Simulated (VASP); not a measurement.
Method: exact exchange on PBE orbitals, VASP's PBE PAW potentials (set 64) (plane waves; VASP).

VASP input:

File POSCAR:
```
BP
4.4786420
  0.0000000000   0.5000000000   0.5000000000
  0.5000000000   0.0000000000   0.5000000000
  0.5000000000   0.5000000000   0.0000000000
B P
1 1
Cart
  0.0000000000   0.0000000000   0.0000000000
  0.2500000000   0.2500000000   0.2500000000
```

**KPOINTS**
```
Automatic mesh
0
Gamma
6 6 6
0 0 0
```

**INCAR**
```
! general
SYSTEM    =  BP
PREC      =  Normal
ENCUT     =  500   ! plane-wave cut-off (eV)
LREAL     =  .False.   ! projection in real space or not
LASPH     =  .True.   ! aspherical one-centre terms
ISYM      =  3

! electronic loop
EDIFF     =  1E-8   ! SCF stop (eV)
NELM      =  1
ALGO      =  Eigenval

! smearing
ISMEAR    =  0   ! Gaussian
SIGMA     =  0.01

! functional
GGA       =  PE
AGGAC     =  0.0
ALDAC     =  0.0
LHFCALC   =  .True.
AEXX      =  1.0
PRECFOCK  =  Normal

! output
LWAVE     =  .False.
LCHARG    =  .False.
```

POTCAR, in this order: B_GW P_GW (PBE.64 set). Program: vasp_std. Read from the step before: WAVECAR.

Output

**OUTCAR**
```
 ion  position               nearest neighbor table
   1  0.000  0.000  0.000-   2 1.94   2 1.94   2 1.94   2 1.94
   2  0.250  0.250  0.250-   1 1.94   1 1.94   1 1.94   1 1.94
  LATTYP: Found a face centered cubic cell.
 ALAT       =     4.4786420000
 Subroutine PRICEL returns:
 Original cell was already a primitive cell.
 Subroutine GETGRP returns: Found 24 space group operations
The static configuration has the point symmetry T_d .
The dynamic configuration has the point symmetry T_d .
 Subroutine INISYM returns: Found 24 space group operations
 Subroutine IBZKPT returns following result:
 Found     16 irreducible k-points:

 Following reciprocal coordinates:
            Coordinates               Weight
  0.000000  0.000000  0.000000      1.000000
  0.166667  0.000000  0.000000      8.000000
  0.333333  0.000000  0.000000      8.000000
  0.500000  0.000000  0.000000      4.000000
  0.166667  0.166667  0.000000      6.000000
  0.333333  0.166667  0.000000     24.000000
  0.500000  0.166667  0.000000     24.000000
 -0.333333  0.166667  0.000000     24.000000
 -0.166667  0.166667  0.000000     12.000000
  0.333333  0.333333  0.000000      6.000000
  0.500000  0.333333  0.000000     24.000000
 -0.333333  0.333333  0.000000     12.000000
  0.500000  0.500000  0.000000      3.000000
  0.500000  0.333333  0.166667     24.000000
 -0.333333  0.333333  0.166667     24.000000
 -0.333333  0.500000  0.166667     12.000000
 Subroutine IBZKPT_HF returns following result:
   k-points           NKPTS =     16   k-points in BZ     NKDIM =    216   number of bands    NBANDS=      8
   number of dos      NEDOS =    301   number of ions     NIONS =      2
   total plane-waves  NPLWV =   5832
   dimension x,y,z NGX =    18 NGY =   18 NGZ =   18
   dimension x,y,z NGXF=    36 NGYF=   36 NGZF=   36
   ions per type =               1   1
   PREC   = normal    normal or accurate (medium, high low for compatibility)
   ISTART =      1    job   : 0-new  1-cont  2-samecut
   ICHARG =      0    charge: 1-file 2-atom 10-const
   ISPIN  =      1    spin polarized calculation?
   LNONCOLLINEAR =      F non collinear calculations
   LSORBIT =      F    spin-orbit coupling
   INIWAV =      1    electr: 0-lowe 1-rand  2-diag
   ENCUT  =  500.0 eV  36.75 Ry    6.06 a.u.   5.77  5.77  5.77*2*pi/ulx,y,z
   NELM   =      1;   NELMIN=  2; NELMDL=  0     # of ELM steps
   EDIFF  = 0.1E-07   stopping-criterion for ELM
   LREAL  =      F    real-space projection
   NLSPLINE    = F    spline interpolate recip. space projectors
   LMAXMIX     =    2 max onsite mixed and CHGCAR
   VOSKOWN=      0    Vosko Wilk Nusair interpolation
   EDIFFG = 0.1E-06   stopping-criterion for IOM
   NSW    =      0    number of steps for IOM
   NBLOCK =      1;   KBLOCK =      1    inner block; outer block
   IBRION =     -1    ionic relax: 0-MD 1-quasi-New 2-CG
   NFREE  =      0    steps in history (QN), initial steepest desc. (CG)
   ISIF   =      0    stress and relaxation
   ISYM   =      3    0-nonsym 1-usesym 2-fastsym
   TEIN   =    0.0    initial temperature
   TEBEG  =    0.0;   TEEND  =   0.0 temperature during run
   SMASS  =  -3.00    Nose mass-parameter (am)
   PSTRESS=    0.0 pullay stress
   NELECT =       8.0000    total number of electrons
   EFERMI =   0.00;   METHOD = LEGACY
   ISMEAR =     0;   SIGMA  =   0.01  broadening in eV -4-tet -1-fermi 0-gaus
   IALGO  =      3    algorithm
   LDIAG  =      T    sub-space diagonalisation (order eigenvalues)
   IMIX   =      1    mixing-type and parameters
     AMIX     =   0.40;   BMIX     =  1.00
     AMIX_MAG =   1.60;   BMIX_MAG =  1.00
     AMIN     =   0.10
   GGA     = PE    functional components
   VOSKOWN =     0    Vosko Wilk Nusair interpolation
...
```

**OSZICAR**
```
       N       E                     dE             d eps       ncg     rms          rms(c)
EIG:   1    -0.208780598953E+02   -0.20878E+02    0.00000E+00     0   0.000E+00
   1 F= -.20878060E+02 E0= -.20878060E+02  d E =-.721091E-50
```

### OUTCAR
```
------------------------ aborting loop because EDIFF is reached ----------------------------------------
  volume of cell :       22.46
      direct lattice vectors                 reciprocal lattice vectors
     0.000000000  2.239321000  2.239321000    -0.223281968  0.223281968  0.223281968
     2.239321000  0.000000000  2.239321000     0.223281968 -0.223281968  0.223281968
     2.239321000  2.239321000  0.000000000     0.223281968  0.223281968 -0.223281968
  FREE ENERGIE OF THE ION-ELECTRON SYSTEM (eV)
  ---------------------------------------------------
  free  energy   TOTEN  =       -20.8780598953 eV

  energy  without entropy=      -20.8780598953  energy(sigma->0) =      -20.87805990

  exchange ACFDT corr.  =         0.00000000  see jH, gK, PRB 81, 115126
```
(Selected blocks of OUTCAR.)

File OUTCAR:
```
 val. band max:        5.9585447663   @ k =   0.0000   0.0000   0.0000

 cond. band min:      13.2374663630   @ k =   0.5000   0.5000   0.0000


 Fermi energy:         7.7014458692

 k-point     1 :       0.0000    0.0000    0.0000
  band No.  band energies     occupation
      1     -16.7417      2.00000
      2       5.9585      2.00000
      3       5.9585      2.00000
      4       5.9585      2.00000
      5      16.0255      0.00000
      6      16.0255      0.00000
      7      16.0255      0.00000
      8      22.2703      0.00000

 k-point     2 :       0.1667    0.0000    0.0000
  band No.  band energies     occupation
      1     -16.0316      2.00000
      2       1.9258      2.00000
      3       5.0601      2.00000
      4       5.0601      2.00000
      5      16.9011      0.00000
      6      17.2832      0.00000
      7      17.2832      0.00000
      8      23.7270      0.00000

 k-point     3 :       0.3333    0.0000    0.0000
  band No.  band energies     occupation
      1     -13.9905      2.00000
      2      -4.0306      2.00000
      3       3.7971      2.00000
      4       3.7971      2.00000
      5      16.9384      0.00000
      6      18.0289      0.00000
      7      18.0289      0.00000
      8      24.9316      0.00000

 k-point     4 :       0.5000    0.0000    0.0000
  band No.  band energies     occupation
      1     -11.9111      2.00000
      2      -7.5214      2.00000
      3       3.3285      2.00000
      4       3.3285      2.00000
      5      16.8402      0.00000
      6      17.7788      0.00000
      7      17.7788      0.00000
      8      24.5880      0.00000

 k-point     5 :       0.1667    0.1667    0.0000
  band No.  band energies     occupation
      1     -15.7925      2.00000
      2       3.1529      2.00000
      3       3.5390      2.00000
      4       3.5390      2.00000
      5      14.7120      0.00000
      6      19.4350      0.00000
      7      19.4350      0.00000
...
```

The energy here is the Hartree-Fock energy on PBE orbitals, with no correlation energy in it. The 6×6×6 mesh is coarse, so it may not be converged in k-points.

The compound is BP in the zinc blende structure. This cell is one point of a volume scan, at 0.96 of the reference volume.
